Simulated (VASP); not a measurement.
VASP runs on CdSe (space group P6_3mc) share one base input (PBE GGA, plane waves, VASP's PBE PAW potentials (set 64)) and change the settings named in each case.

KPOINTS:
```
Automatic
0
gamma
 5 5 3
0 0 0
```

INCAR:
```
SIGMA = 0.01   ! width (eV)
NELM = 100   ! most electronic steps
LCHARG = .FALSE.
LWAVE = .FALSE.
GGA = PE
SYSTEM = CdSe
ALGO = Normal   ! blocked Davidson
PREC = Accurate
ISIF = 2   ! forces and stress, cell fixed
ENCUT = 300
EDIFF = 1E-6
ISMEAR = -1   ! Fermi-Dirac
LASPH = .TRUE.
LMAXMIX = 4
LREAL = .FALSE.   ! projection in real space or not
```

POSCAR:
```
CdSe
1
    4.3282710000     0.0000000000     0.0000000000
   -2.1641360000     3.7483920000     0.0000000000
    0.0000000000     0.0000000000     7.0607720000
Cd Se
2 2
Direct
  0.6666670000   0.3333330000   0.4999500000
  0.3333330000   0.6666670000   0.9999500000
  0.6666670000   0.3333330000   0.8759100000
  0.3333330000   0.6666670000   0.3759100000
```

POTCAR, in this order: Cd Se (PBE.64 set). Program: vasp_std.

```tsv
change	E(σ→0) (eV/atom)	pressure (GPa)	−TS (eV)
base run	-2.7347	2.16	0.0000
GGA removed, POTCAR Cd Se (LDA.64 set)	-3.3639	-2.39	0.0000
GGA_COMPAT = .FALSE., LNONCOLLINEAR = .TRUE., LSORBIT = .TRUE., MAGMOM = 0.0 0.0 0.0 0.0 0.0 0.0 0.0 0.0 0.0 0.0 0.0 0.0, program vasp_ncl	-2.7585	2.14	0.0000
KPOINTS 1×1×1 Γ-centred mesh	0.2667	20.61	-0.0120
```
 Energies of different potentials or functionals have different zeros.  At 300 eV the pressure can carry a Pulay error.

Left out are runs that ran out of time, are held back, or changed the cell or the kind of run, fixed moments of cells without a moment, rows past the twelfth, gaps on odd meshes, pressures of charged cells and columns that move by less than the noise.

The structure comes from a computed database's CdSe entry; how it stands against other phases isn't given here. The cell was not relaxed at this level, its lattice was scaled by up to 2.5 %.
